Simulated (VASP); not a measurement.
Level of theory: rev-vdW-DF2, VASP's PBE PAW potentials (set 64) (plane waves; VASP 6.6.1).

VASP input:

File KPOINTS:
```
k-points along high-symmetry lines
10
Line-mode
Reciprocal
  0.000000   0.000000   0.000000 ! GAMMA
 -0.000000   0.500000   0.000000 ! M

 -0.000000   0.500000   0.000000 ! M
 -0.333333   0.666667   0.000000 ! K

 -0.333333   0.666667   0.000000 ! K
  0.000000   0.000000   0.000000 ! GAMMA

  0.000000   0.000000   0.000000 ! GAMMA
  0.000000   0.000000   0.500000 ! A

  0.000000   0.000000   0.500000 ! A
 -0.000000   0.500000   0.500000 ! L

 -0.000000   0.500000   0.500000 ! L
 -0.333333   0.666667   0.500000 ! H

 -0.333333   0.666667   0.500000 ! H
  0.000000   0.000000   0.500000 ! A

 -0.000000   0.500000   0.500000 ! L
 -0.000000   0.500000   0.000000 ! M

 -0.333333   0.666667   0.500000 ! H
 -0.333333   0.666667   0.000000 ! K
```

POSCAR:
```
ZrB2
3.5407860
  0.4465909526  -0.7735183519   0.0000000000
  0.4465909526   0.7735183519   0.0000000000
  0.0000000000   0.0000000000   1.0000000752
Zr B
1 2
Cartesian
  0.0000000000   0.0000000000   1.0000000752
  0.4465909526   0.2578399663   0.5000000376
  0.4465909526  -0.2578399663   0.5000000376
```

INCAR:
```
AGGAC = 0.0
ALGO = Normal
EDIFF = 1E-7
ENCUT = 520
GGA = MK
ICHARG = 11
ISMEAR = 0
LASPH = .True.
LCHARG = .False.
LMAXMIX = 4
LORBIT = 11
LREAL = .False.
LUSE_VDW = .True.
LWAVE = .False.
NELM = 100
PARAM1 = 0.1234568
PARAM2 = 0.7114
PREC = Accurate
SIGMA = 0.05
SYSTEM = ZrB2
ZAB_VDW = -1.8867
```

POTCAR, in this order: Zr_sv B (PBE.64 set). Program: vasp_std. Read from the step before: CHGCAR.

Output

OSZICAR:
```
       N       E                     dE             d eps       ncg     rms          rms(c)
DAV:   1     0.119219976808E+03    0.11922E+03   -0.10155E+04  2340   0.139E+03
DAV:   2    -0.151638503002E+02   -0.13438E+03   -0.12959E+03  2790   0.340E+02
DAV:   3    -0.206916935053E+02   -0.55278E+01   -0.54030E+01  3905   0.580E+01
DAV:   4    -0.207818647235E+02   -0.90171E-01   -0.90011E-01  2731   0.713E+00
DAV:   5    -0.207848268023E+02   -0.29621E-02   -0.29610E-02  3666   0.897E-01
DAV:   6    -0.207848459822E+02   -0.19180E-04   -0.19181E-04  2815   0.843E-02
DAV:   7    -0.207848463680E+02   -0.38576E-06   -0.38455E-06  3577   0.780E-03
DAV:   8    -0.207848463835E+02   -0.15476E-07   -0.16704E-07  2157   0.945E-04
   1 F= -.20784846E+02 E0= -.20783742E+02  d E =-.220854E-02
```

OUTCAR:
```
 val. band max:       10.7997346719   @ k =   0.0000   0.0000   0.2778

 cond. band min:      10.8771067979   @ k =   0.0000   0.0000   0.5000



 k-point     1 :       0.0000    0.0000    0.0000
  band No.  band energies     occupation
      1     -38.1367      2.00000
      2     -16.3510      2.00000
      3     -15.7763      2.00000
      4     -15.7763      2.00000
      5      -2.1957      2.00000
      6       7.8832      2.00000
      7       7.8833      2.00000
      8       7.8978      2.00000
      9       8.1260      2.00000
     10      13.8882      0.00000
     11      13.8882      0.00000
     12      14.6020      0.00000
     13      14.6020      0.00000

 k-point     2 :       0.0000    0.0556    0.0000
  band No.  band energies     occupation
      1     -38.1331      2.00000
      2     -16.3458      2.00000
      3     -15.8073      2.00000
      4     -15.7830      2.00000
      5      -2.1336      2.00000
      6       7.6959      2.00000
      7       7.8854      2.00000
      8       7.9603      2.00000
      9       8.0553      2.00000
     10      13.8487      0.00000
     11      13.9927      0.00000
     12      14.1839      0.00000
     13      14.3281      0.00000

 k-point     3 :       0.0000    0.1111    0.0000
  band No.  band energies     occupation
      1     -38.1229      2.00000
      2     -16.3307      2.00000
      3     -15.8956      2.00000
      4     -15.8022      2.00000
      5      -1.9506      2.00000
      6       7.1991      2.00000
      7       7.8659      2.00000
      8       7.8844      2.00000
      9       8.1293      2.00000
     10      13.4940      0.00000
     11      13.7379      0.00000
     12      13.9761      0.00000
     13      14.2443      0.00000

 k-point     4 :       0.0000    0.1667    0.0000
  band No.  band energies     occupation
      1     -38.1071      2.00000
      2     -16.3074      2.00000
      3     -16.0283      2.00000
      4     -15.8315      2.00000
...
```

The density is held fixed in this step, so its total energy and stress have no physical meaning.

The compound is ZrB2 in the AlB2 type structure. It was relaxed first. It is a metal: the "val. band max" and "cond. band min" in the output are only the highest filled and lowest empty states among the sampled k-points, and their difference is no band gap.
